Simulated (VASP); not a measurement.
Computed with PBE GGA with D3 dispersion (Becke-Johnson damping), VASP's PBE PAW potentials (set 64) (plane waves; VASP).

The input files of a VASP run:

INCAR:
```
# general
SYSTEM   =  Bi atom
PREC     =  Normal
ENCUT    =  520   # plane-wave cut-off (eV)
LREAL    =  .FALSE.
LASPH    =  .TRUE.   # aspherical one-centre terms
ISYM     =  0

# electronic loop
EDIFF    =  1E-6   # SCF stop (eV)
NELM     =  200
ALGO     =  All   # all-band CG
LMAXMIX  =  4   # l cut-off of mixed one-centre charges

# smearing
ISMEAR   =  0
SIGMA    =  0.01   # width (eV)

# functional
GGA      =  PE
IVDW     =  12

# spin
ISPIN    =  2
MAGMOM   =  3
NUPDOWN  =  3

# output
LWAVE    =  .FALSE.
LCHARG   =  .FALSE.
LORBIT   =  10
```

**POSCAR**
```
Bi atom
26.0
  0.4615384615   0.0000000000   0.0000000000
  0.0000000000   0.4807692308   0.0000000000
  0.0000000000   0.0000000000   0.5000000000
Bi
1
direct
  0.0000000000   0.0000000000   0.0000000000
```

KPOINTS:
```
Regular mesh
0
gamma
1 1 1
```

POTCAR, in this order: Bi_d (PBE.64 set). Program: vasp_gam. Read from the step before: WAVECAR.

The run wrote:

### OSZICAR
```
       N       E                     dE             d eps       ncg     rms           ort
SDA:   1    -0.135989470752E+01   -0.13599E+01    0.00000E+00    13   0.394E-08   0.000E+00
CGA:   2    -0.135989470894E+01   -0.14172E-08   -0.16626E-08    13   0.331E-09  -0.362E-09
   1 F= -.13603708E+01 E0= -.13603708E+01  d E =-.597201E-16  mag=     3.0000
```

OUTCAR:
```
------------------------ aborting loop because EDIFF is reached ----------------------------------------
 Edisp (eV)   -0.00048
  FORCE on cell =-STRESS in cart. coord.  units (eV):
  Direction    XX          YY          ZZ          XY          YZ          ZX
  --------------------------------------------------------------------------------------
  Total      -0.01257    -0.01782    -0.01593    -0.00000     0.00000    -0.00000
  in kB      -0.01033    -0.01464    -0.01309    -0.00000     0.00000    -0.00000
  external pressure =       -0.01 kB  Pullay stress =        0.00 kB
  volume of cell :     1950.00
      direct lattice vectors                 reciprocal lattice vectors
    12.000000000  0.000000000  0.000000000     0.083333333  0.000000000  0.000000000
     0.000000000 12.500000000  0.000000000     0.000000000  0.080000000  0.000000000
     0.000000000  0.000000000 13.000000000     0.000000000  0.000000000  0.076923077
 POSITION                                       TOTAL-FORCE (eV/Angst)
 -----------------------------------------------------------------------------------
      0.00000      0.00000      0.00000         0.000000      0.000000     -0.000000
 -----------------------------------------------------------------------------------
    total drift:                                0.000000      0.000000     -0.000000
  FREE ENERGIE OF THE ION-ELECTRON SYSTEM (eV)
  ---------------------------------------------------
  free  energy   TOTEN  =        -1.3603707582 eV

  energy  without entropy=       -1.3603707582  energy(sigma->0) =       -1.36037076

 total charge

# of ion       s       p       d       tot
------------------------------------------
    1        1.536   1.286   9.880  12.703

 magnetization (x)

# of ion       s       p       d       tot
------------------------------------------
    1        0.001   1.286  -0.002   1.285
```
(Selected blocks of OUTCAR.)

The atom is in its quartet ground state, with a half-filled p shell. Spin–orbit coupling is left out.

The cell is a free atom in a box.
